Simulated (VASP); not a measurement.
# Gap, carriers and strain in Be2Ge (Fm-3m), part 3 of 3

Wanted: where the band edges of Be2Ge lie, how heavy the carriers are and how strain moves the gap. The cell is generated by rule, not measured, and may not be a known phase.

VASP 6.6.1, plane waves and PAW; the level of theory is named at each step.

Still holding for the runs below: The k-mesh is coarse for a metal.

So far. Step 3 (Bands on a dense mesh): At 7.6 GPa the cell is away from the equilibrium volume of this level: left free, it would expand. Step 5 (Orbitals for bands with HSE06): The run ends at a pressure of 9.75 GPa.

The structure was built from a prototype and need not be the compound's stable phase.

## Step 6: Bands with HSE06

This step: HSE06; plane waves and PAW (Ge_d, Be); invented cell (VASP 6.6.1).

A quarter of screened exact exchange corrects much of the semilocal gap error; its cost forces a coarser mesh.

INCAR

```
SYSTEM = Be2Ge
PREC = Accurate
ENCUT = 410
EDIFF = 1E-06
NELM = 100
ISMEAR = 0
SIGMA = 0.02
LREAL = .FALSE.
ALGO = Normal
LHFCALC = .TRUE.
AEXX = 0.25
GGA = PE
HFSCREEN = 0.2
LASPH = .TRUE.
NBANDS = 15
PRECFOCK = Fast
LORBIT = 11
LWAVE = .FALSE.
LCHARG = .FALSE.
KPAR = 4
ISIF = 2
```

POSCAR

```
Be2Ge
1.0
    0.0000000000      2.6046600000      2.6046600000
    2.6046600000      0.0000000000      2.6046600000
    2.6046600000      2.6046600000      0.0000000000
Ge Be
1 2
Direct
    0.0000000000      0.0000000000      0.0000000000
    0.2500000000      0.2500000000      0.2500000000
    0.7500000000      0.7500000000      0.7500000000
```

KPOINTS

```
Automatic mesh
0
Gamma
6 6 6
0 0 0
```

KPOINTS_OPT

```
Line mode
8
Line-mode
Reciprocal
  0.00000000   0.00000000   0.00000000 GAMMA
  0.50000000   0.00000000   0.50000000 X

  0.50000000   0.00000000   0.50000000 X
  0.50000000   0.25000000   0.75000000 W

  0.50000000   0.25000000   0.75000000 W
  0.37500000   0.37500000   0.75000000 K

  0.37500000   0.37500000   0.75000000 K
  0.00000000   0.00000000   0.00000000 GAMMA

  0.00000000   0.00000000   0.00000000 GAMMA
  0.50000000   0.50000000   0.50000000 L

  0.50000000   0.50000000   0.50000000 L
  0.62500000   0.25000000   0.62500000 U

  0.62500000   0.25000000   0.62500000 U
  0.50000000   0.25000000   0.75000000 W

  0.50000000   0.25000000   0.75000000 W
  0.50000000   0.50000000   0.50000000 L

  0.50000000   0.50000000   0.50000000 L
  0.37500000   0.37500000   0.75000000 K

  0.62500000   0.25000000   0.62500000 U
  0.50000000   0.00000000   0.50000000 X
```

Potentials, in the order of the species: Ge_d and Be (PBE family, release 64).

The WAVECAR or CHGCAR of an earlier step is read.

The run is started by

```console
$ mpirun -np 4 vasp_std
```

Log:

```text
[banner, memory and clock lines left out]
running    4 mpi-ranks, on    1 nodes
 distrk:  each k-point on    1 cores,    4 groups
 distr:  one band on    1 cores,    1 groups

 POSCAR found type information on POSCAR GeBe
 POSCAR found :  2 types and       3 ions
 LDA part: xc-table for (Slater+PW92), standard interpolation
 found WAVECAR, reading the header
 POSCAR, INCAR and KPOINTS ok, starting setup
 FFT: planning ... GRIDC
 FFT: planning ... GRID_SOFT
 FFT: planning ... GRID
 reading WAVECAR
 the WAVECAR file was read successfully
 initial charge from wavefunction
 entering main loop
       N       E                     dE             d eps       ncg     rms          rms(c)
DAV:   1    -0.121757172485E+02   -0.12176E+02   -0.49621E-01   593   0.126E+01    0.706E-01
DAV:   2    -0.121688572291E+02    0.68600E-02   -0.21762E-02   621   0.282E+00    0.530E-01
DAV:   3    -0.121675304413E+02    0.13268E-02   -0.41102E-03   627   0.123E+00    0.354E-01
DAV:   4    -0.121674475583E+02    0.82883E-04   -0.43169E-04   696   0.317E-01    0.223E-01
DAV:   5    -0.121674132839E+02    0.34274E-04   -0.22218E-05   642   0.638E-02    0.135E-01
DAV:   6    -0.121673985523E+02    0.14732E-04   -0.55371E-06   606   0.193E-02    0.809E-02
DAV:   7    -0.121673930879E+02    0.54644E-05   -0.21666E-06   620   0.100E-02    0.480E-02
DAV:   8    -0.121673909191E+02    0.21687E-05   -0.63395E-07   373   0.584E-03    0.285E-02
DAV:   9    -0.121673901168E+02    0.80234E-06   -0.22937E-07   324   0.354E-03
   1 F= -.12167390E+02 E0= -.12167390E+02  d E =-.293444E-07
 Start KPOINTS_OPT (optional k-point list driver)
k-point batch [1-16\80]
       N       E                     dE             ncg
DAV:   1    -0.150352017460E+04   -0.90462E+04      508
DAV:   2    -0.308539096974E+04   -0.15819E+04      529
DAV:   3    -0.325887536841E+04   -0.17348E+03      627
DAV:   4    -0.326398616145E+04   -0.51108E+01      634
DAV:   5    -0.326406957480E+04   -0.83413E-01      669
DAV:   6    -0.326407138585E+04   -0.18111E-02      641
DAV:   7    -0.326407143802E+04   -0.52170E-04      628
DAV:   8    -0.326407143973E+04   -0.17033E-05      541
DAV:   9    -0.326407143985E+04   -0.12102E-06      492
[...]
k-point batch [65-80\80]
       N       E                     dE             ncg
DAV:   1    -0.160489922415E+04   -0.11784E+05      529
DAV:   2    -0.316426481951E+04   -0.15594E+04      522
DAV:   3    -0.333278435257E+04   -0.16852E+03      564
DAV:   4    -0.333755912968E+04   -0.47748E+01      648
DAV:   5    -0.333762923690E+04   -0.70107E-01      690
DAV:   6    -0.333763077470E+04   -0.15378E-02      690
DAV:   7    -0.333763082224E+04   -0.47536E-04      683
DAV:   8    -0.333763082396E+04   -0.17281E-05      611
DAV:   9    -0.333763082410E+04   -0.13643E-06      527
```

The job ended after 5.1 min (4 MPI ranks of Intel Xeon 6975P-C (Granite Rapids), shared host; peak memory 1.1 GiB).

From OUTCAR (step 6):

```text
   k-points           NKPTS =     16   k-points in BZ     NKDIM =    216   number of bands    NBANDS=     15

   NELECT =      18.0000    total number of electrons

  exchange ACFDT corr.  =         0.00000000  see jH, gK, PRB 81, 115126

 E-fermi :   7.6382

 k-point     1 :       0.0000    0.0000    0.0000
  band No.  band energies     occupation
    ...
      2     -20.9149      2.00000
      3     -20.9149      2.00000
      4     -20.8673      2.00000
      5     -20.8673      2.00000
      6      -7.7209      2.00000
      7       7.9547      0.00000
      8       7.9547      0.00000
      9       7.9547      0.00000
     10       8.2045      0.00000
     11       8.2045      0.00000
    ...

  Total        1.9689535      1.9689535      1.9689535     -0.0000000      0.0000000     -0.0000000
  in kB       89.2612439     89.2612439     89.2612439     -0.0000000      0.0000000     -0.0000000
  external PRESSURE =      89.2612439 kB  Pullay stress =       0.0000000 kB

 POSITION                                       TOTAL-FORCE (eV/Angst)
 -----------------------------------------------------------------------------------
      0.00000      0.00000      0.00000         0.000000      0.000000      0.000000
      1.30233      1.30233      1.30233        -0.000000     -0.000000     -0.000000
      3.90699      3.90699      3.90699         0.000000      0.000000      0.000000
 -----------------------------------------------------------------------------------
    total drift:                                0.000001      0.000002      0.000001

  FREE ENERGIE OF THE ION-ELECTRON SYSTEM (eV)
  ---------------------------------------------------
  free  energy   TOTEN  =       -12.1673901168 eV

  energy  without entropy=      -12.1673900874  energy(sigma->0) =      -12.16739010

[... 7 parts as in an earlier step ...]

[... 9 further parts left out ...]
```

This step gave:

| Quantity | Value |
| --- | --- |
| SCF cycles | 9 |
| free energy (TOTEN) | -12.17 eV |
| Fermi energy | 7.638 eV |
| pressure | 8.926 GPa |

The electronic bands at the labelled points (eV, zero at the Fermi level; # counts the bands kept):

```csv
point,#1,#2,#3,#4,#5,#6,#7
Γ,0.32,0.32,0.32,0.57,0.57,0.57,5.78
0.43 of the way,-3.43,-3.43,-3.14,0.35,2.57,5.08,5.08
X,-8.41,-5.43,-5.43,-0.06,0.06,9.15,9.15
0.43 of the way,-8.20,-5.98,-5.97,0.99,1.18,7.53,9.31
W,-7.29,-7.29,-6.68,3.95,3.95,4.95,5.14
0.43 of the way,-7.65,-7.38,-5.83,2.06,4.22,5.27,6.88
K,-7.83,-7.56,-4.72,0.46,4.01,6.52,8.31
0.43 of the way,-6.39,-5.37,-2.06,2.10,2.63,5.66,5.86
Γ,0.32,0.32,0.32,0.57,0.57,0.57,5.78
0.57 of the way,-6.48,-1.90,-1.90,2.08,2.08,2.83,6.45
L,-9.50,-2.40,-2.40,1.50,1.50,2.88,6.28
0.57 of the way,-8.88,-5.46,-3.78,1.03,4.02,5.66,6.94
U,-7.83,-7.56,-4.72,0.46,4.01,6.52,8.31
0.43 of the way,-7.73,-7.45,-5.43,1.44,4.13,5.70,7.55
W,-7.29,-7.29,-6.68,3.95,3.95,4.95,5.14
0.57 of the way,-9.03,-4.76,-3.85,2.09,2.43,5.43,7.66
L,-9.50,-2.40,-2.40,1.50,1.50,2.88,6.28
0.43 of the way,-9.15,-4.47,-3.34,1.26,3.10,4.69,7.42
K,-7.83,-7.56,-4.72,0.46,4.01,6.52,8.31
jump to U,-7.83,-7.56,-4.72,0.46,4.01,6.52,8.31
0.43 of the way,-8.22,-6.49,-5.19,0.16,1.63,8.00,8.85
X,-8.41,-5.43,-5.43,-0.06,0.06,9.15,9.15
```

Of the projections kept (Ge, Be), the largest for each band there; the rest of the weight can lie on other orbitals:

```csv
point,#1,#2,#3,#4,#5,#6,#7
Γ,Ge 0.86,Ge 0.86,Ge 0.86,Be 0.79,Be 0.79,Be 0.79,Ge 0.82
X,Be 0.56,Ge 0.50,Ge 0.50,Ge 0.71,Be 0.78,Be 0.83,Be 0.83
W,Be 0.55,Be 0.55,Be 0.54,Be 0.77,Be 0.77,Ge 1.00,Be 0.52
K,Be 0.55,Be 0.55,Ge 0.52,Be 0.65,Be 0.56,Be 0.82,Be 0.75
Γ,Ge 0.86,Ge 0.86,Ge 0.86,Be 0.79,Be 0.79,Be 0.79,Ge 0.82
L,Be 0.57,Ge 0.61,Ge 0.61,Be 0.76,Be 0.76,Be 0.54,Be 0.94
```

The electronic bands as a text plot (rows in eV, shown from -8.0 to 4.1 only):

```
    3.8 |  *         *  ** *               *   *  **       *
    3.3 |            **        *          * *      **  * **   *
    2.8 |                   **       *****       *  *   *
    2.3 |   *               ****    **     *         **
    1.8 | *         *  *      * ** ** *** *           ** *
    1.3 |    **    *       *   *   *     ****   *      ****
    0.8 |*     *   *    * *     ***          **            *** *
    0.3 |******** *      *      ***            *              ***
   -0.2 | *      *             *   *                            *
   -0.7 |
   -1.2 | *                   * ** **
   -1.7 |  *                         **
   -2.2 |  *                **         ***              *
   -2.7 |                      *          **           * *
   -3.2 |   *              *   *    *       *         *   *
   -3.7 |                                  *         **    *
   -4.2 |    **           *   *              *              *
   -4.7 |    ***         *    *      *      * **     *    *  **
   -5.2 |       **      *   **                  *   *      *   **
   -5.7 |         **   *                                        *
   -6.2 |      *    *      ***        *      *   * *        *  *
   -6.7 |            **                           * *
   -7.2 |             **  **                  * ****         **
   -7.7 |       *    * ****            *       *** *          *
         Γ       X    W  K        Γ      L     U  W     L   K|U X
```

Of the bands kept, 4 cross the Fermi level on this path.

## Step 7: Outcome

```yaml
gap_pbesol: none
gap_with_spin_orbit_coupling: none
gap_hse06_without_spin_orbit_coupling: none
```

In words: At this level the bands overlap or touch. Masses were not obtained, since there is no gap at this level. The strain response was not obtained, since there is no gap at this level.

[Lines on the potential files, build, host, timing and source positions are cut from VASP's logs without a mark.]

[Logs are printed without paths, hosts, clocks, repeated set-up lines and the standing remarks that a program may print on its own settings, such as how far it seeks lower states.]

[Hosts, paths, dates, database ids (printed as entryN), source tags and the programs' standing remarks are cut or masked in the printed files.]

[In band tables of VASP the shares of atoms and orbitals are scaled to a sum of 1 inside the atoms' spheres.]
